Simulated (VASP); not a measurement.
# PdS2 in VASP: further runs, part 2 of 2

VASP 6.6.1.

### Step 3. Single point, PBE+D3(BJ) (the clean substrate in the cell of the map)

Input file INCAR:

```
SYSTEM = PdS2
PREC = Accurate ; ENCUT = 520
EDIFF = 1E-7 ; ISMEAR = 0
SIGMA = 0.05 ; LREAL = .FALSE.
LASPH = .TRUE. ; NELM = 60
ALGO = Normal ; ISIF = 2
LWAVE = .FALSE. ; LCHARG = .FALSE.
LDIPOL = .TRUE. ; IDIPOL = 3
DIPOL = 0.5 0.5 0.292 ; GGA = PE
IVDW = 12 ; NBANDS = 18
```

Input file KPOINTS:

```
Automatic mesh
0
G
  9 9 1
  0 0 0
```

Input file POSCAR:

```
PdS2
1.0
    3.5116056097      0.0000000000      0.0000000000
   -1.7558028048      3.0411396661      0.0000000000
    0.0000000000      0.0000000000     18.0156189120
Pd S
1 2
Direct
    0.0000000000      0.0000000000      0.2918472844
    0.3333333333      0.6666666667      0.3616650055
    0.6666666667      0.3333333333      0.2220295633
```

Potentials or basis: VASP PAW PBE potentials, release 64 (Pd, S).

The run is started by

```console
> cat potpaw_PBE.64/Pd/POTCAR potpaw_PBE.64/S/POTCAR > POTCAR
> mpirun -np 1 vasp_std > vasp.out
```

OUTCAR:

```text
SYSTEM = PdS2
   PREC = Accurate
   ENCUT = 520
   EDIFF = 1E-7
   ISMEAR = 0
   LREAL = .FALSE.
   LASPH = .TRUE.
   NELM = 60
   ISIF = 2
   GGA = PE
   IVDW = 12
 IVDW          = 12

 ion  position               nearest neighbor table
   1  0.000  0.000  0.292-   2 2.39   3 2.39   2 2.39   3 2.39   3 2.39   2 2.39
   2  0.333  0.667  0.362-   1 2.39   1 2.39   1 2.39
   3  0.667  0.333  0.222-   1 2.39   1 2.39   1 2.39

  LATTYP: Found a hexagonal cell.
 ALAT       =     3.5116056097
 C/A-ratio  =     5.1303081594

  Lattice vectors:

 A1 = (   3.5116056097,   0.0000000000,   0.0000000000)
 A2 = (  -1.7558028048,   3.0411396661,   0.0000000000)
 A3 = (   0.0000000000,   0.0000000000,  18.0156189120)

Analysis of symmetry for initial positions (statically):
=====================================================================
 Subroutine PRICEL returns:
 Original cell was already a primitive cell.

 Routine SETGRP: Setting up the symmetry group for a
 hexagonal supercell.

 Subroutine GETGRP returns: Found 12 space group operations
 (whereof  6 operations were pure point group operations)
[... 165 lines left out ...]
 fundamental gap:      1.2137803610
 Fermi energy:        -2.6271140976

 k-point     1 :       0.0000    0.0000    0.0000
  band No.  band energies     occupation
      1     -16.4676      2.00000
      2     -14.6894      2.00000
      3      -8.0804      2.00000
      4      -8.0804      2.00000
      5      -7.9351      2.00000
      6      -5.9390      2.00000
[... 229 lines left out ...]
      5      -7.3017      2.00000
      6      -6.4169      2.00000
[... 10 lines left out ...]
     17       6.7126      0.00000
     18       7.0614      0.00000

------------------------ aborting loop because EDIFF is reached ----------------------------------------

 vacuum level on the upper side and lower side of the slab       (xc-potential included)        -0.105        -0.106

 Edisp (eV)   -0.79020

 E8    (eV) :    -0.3334

  FORCE on cell =-STRESS in cart. coord.  units (eV):
  Direction    XX          YY          ZZ          XY          YZ          ZX
  --------------------------------------------------------------------------------------
  -------------------------------------------------------------------------------------
  Total      -0.13146    -0.13146    -0.09892    -0.00000     0.00000    -0.00000
  in kB      -1.09472    -1.09472    -0.82373    -0.00000     0.00000    -0.00000
  external pressure =       -1.00 kB  Pullay stress =        0.00 kB

 VOLUME and BASIS-vectors are now :
 -----------------------------------------------------------------------------
  energy-cutoff  :      520.00
  volume of cell :      192.39
      direct lattice vectors                 reciprocal lattice vectors
     3.511605610  0.000000000  0.000000000     0.284770020  0.164412048  0.000000000
    -1.755802805  3.041139666  0.000000000     0.000000000  0.328824096  0.000000000
     0.000000000  0.000000000 18.015618912     0.000000000  0.000000000  0.055507391

 POSITION                                       TOTAL-FORCE (eV/Angst)
 -----------------------------------------------------------------------------------
      0.00000      0.00000      5.25781         0.000000      0.000000     -0.000000
     -0.00000      2.02743      6.51562         0.000000     -0.000000     -0.027899
      1.75580      1.01371      4.00000        -0.000000      0.000000      0.027899
 -----------------------------------------------------------------------------------
    total drift:                                0.000000      0.000000      0.000005

  FREE ENERGIE OF THE ION-ELECTRON SYSTEM (eV)
  ---------------------------------------------------
  free  energy   TOTEN  =       -14.7693226854 eV

  energy  without entropy=      -14.7693226854  energy(sigma->0) =      -14.76932269

 vacuum level on the upper side and lower side of the slab         3.296         3.296
```

stdout:

```text
POSCAR found type information on POSCAR PdS
 POSCAR found :  2 types and       3 ions
 scaLAPACK will be used
 LDA part: xc-table for (Slater+PW92), standard interpolation
 POSCAR, INCAR and KPOINTS ok, starting setup
 FFT: planning ... GRIDC
 FFT: planning ... GRID_SOFT
 FFT: planning ... GRID
 WAVECAR not read
 entering main loop
```

Run time: 75 s. Hardware: 1 thread of Intel Xeon Platinum 8488C (Sapphire Rapids), shared host; peak memory 0.33 GiB.

Results:

- Free energy: -14.7693 eV
- Largest force: 0.028 eV/Å
- Band gap on the k mesh: 1.21 eV, indirect (least direct gap 1.45 eV)
- Dispersion energy per atom: -0.263 eV

Forces in eV/Å, atoms in the order of the input:
```
Pd   0.000  0.000  0.000
S    0.000  0.000 -0.028
S    0.000  0.000  0.028
```

### Step 4. Single point, PBE+D3(BJ)

This run uses another cell than the first one, of 101.77 Å³/atom, 0.893 times its volume.

Input file INCAR:

```
SYSTEM = PdS2
PREC     = Accurate       ! precision mode
ENCUT    = 520            ! plane-wave cutoff, eV
EDIFF    = 1E-6           ! SCF threshold, eV
ISMEAR   = 0              ! smearing method
SIGMA    = 0.1            ! smearing width, eV
LREAL    = .False.        ! projectors in reciprocal space
LASPH    = .True.         ! aspherical terms in the spheres
NELM     = 100            ! most SCF steps
ALGO     = Normal         ! electronic algorithm
ISIF     = 2              ! what is computed and relaxed
LWAVE    = .False.        ! write WAVECAR
LCHARG   = .False.        ! write CHGCAR
LDIPOL   = .True.       
IDIPOL   = 3            
DIPOL    = 0.5 0.5 0.500
GGA      = PE             ! functional
IVDW     = 12             ! dispersion correction
NBANDS   = 18             ! bands
```

Input file KPOINTS:

```
Automatic mesh
0
Gamma
  6 6 1
  0 0 0
```

Input file POSCAR:

```
PdS2
1.0
    3.3191534400      0.0000000000      0.0000000000
   -1.6595767200      2.8744711981      0.0000000000
    0.0000000000      0.0000000000     32.0000000000
Pd S
1 2
Direct
    0.0000000000      0.0000000000      0.5000000000
    0.3333333333      0.6666666667      0.5439871360
    0.6666666667      0.3333333333      0.4560128640
```

The run is started by

```console
> cat potpaw_PBE.64/Pd/POTCAR potpaw_PBE.64/S/POTCAR > POTCAR
> mpirun -np 1 vasp_std > vasp.out
```

It took 78 s on 1 thread of Intel Xeon Platinum 8488C (Sapphire Rapids), shared host; peak memory 0.46 GiB.

Results (log left out):

```
Free energy                : -14.5756 eV
Largest force              : 0.385 eV/Å
Band gap on the k mesh     : 0.86 eV, indirect (least direct gap 1.12 eV)
Dispersion energy per atom : -0.287 eV
```

Forces on the atoms (eV/Å):
```
Pd   0.000  0.000  0.000
S    0.000  0.000 -0.385
S    0.000  0.000  0.385
```

Levels at points of the mesh, in eV from the valence-band top:
| k point | band 9 | band 10 | band 11 | band 12 | band 13 | band 14 |
| --- | --- | --- | --- | --- | --- | --- |
| (0.00, 0.00, 0.00) | -1.69 | 0.00 | 0.00 | 2.23 | 2.23 | 5.06 |
| (0.50, 0.00, 0.00) | -2.22 | -1.88 | -1.59 | 1.81 | 1.85 | 5.67 |

### Step 5. Single point, PBE+D3(BJ) (the lower layer alone in the bilayer's cell)

Input file INCAR:

```
PREC = Accurate
ENCUT = 520
EDIFF = 1E-6
ISMEAR = 0
SIGMA = 0.05
LREAL = False
LASPH = True
NELM = 100
ALGO = Normal
ISIF = 2
LWAVE = False
LCHARG = True
LDIPOL = True
IDIPOL = 3
DIPOL = 0.5 0.5 0.256
GGA = PE
IVDW = 12
LELF = True
LVHAR = True
LVACPOTAV = True
NBANDS = 18
```

Input file KPOINTS:

```
regular mesh
0
Gamma
  9 9 1
```

Input file POSCAR:

```
PdS2
1.0
    3.5116056607      0.0000000000      0.0000000000
   -1.7558028304      3.0411397103      0.0000000000
    0.0000000000      0.0000000000     22.5312377088
Pd S
1 2
Direct
    0.0000000000      0.0000000000      0.2555478532
    0.3333333333      0.6666666667      0.3113729900
    0.6666666667      0.3333333333      0.1997227164
```

The run is started by

```console
> cat potpaw_PBE.64/Pd/POTCAR potpaw_PBE.64/S/POTCAR > POTCAR
> mpirun -np 1 vasp_std > vasp.out
```

Run time: 1.8 min. Hardware: 1 thread of Intel Xeon Platinum 8259CL at 2.50GHz (Skylake/Cascade Lake), shared host; peak memory 0.36 GiB.

Results (log left out):

* Free energy: -14.7684 eV
* Largest force: 0.028 eV/Å
* Band gap on the k mesh: 1.21 eV, indirect (least direct gap 1.45 eV)
* Dispersion energy per atom: -0.263 eV
* Ionisation potential of the upper face: 6.27 eV

Forces in eV/Å, atoms in the order of the input:
```
Pd   0.000  0.000  0.000
S    0.000  0.000 -0.028
S    0.000  0.000  0.028
```

Levels at points of the mesh, in eV from the valence-band top:
```tsv
k point	band 7	band 8	band 9	band 10	band 11	band 12	band 13	band 14	band 15	band 16
(0.00, 0.00, 0.00)	-3.04	-1.04	-0.65	0.00	0.00	2.56	2.56	5.57	5.85	6.43
```

### Step 6. Overview

```tsv
cell	k mesh	smearing	gap on the mesh (eV)	largest force (eV/Å)
P-3m1, 113.91 Å³/atom	9 × 9 × 1	gaussian 0.02 eV	1.21	0.03
the clean substrate in the cell of the map	9 × 9 × 1	gaussian 0.05 eV	1.21	0.03
P-3m1, 101.77 Å³/atom	6 × 6 × 1	gaussian 0.1 eV	0.86	0.38
the lower layer alone in the bilayer's cell	9 × 9 × 1	gaussian 0.05 eV	1.21	0.03
```

Alike in all rows: task single point; level PBE+D3(BJ); potentials or basis VASP PAW PBE potentials, release 64 (Pd, S); no spin polarisation; cutoff (eV) 520.

Absolute energies hang on the potentials; compare differences alone.
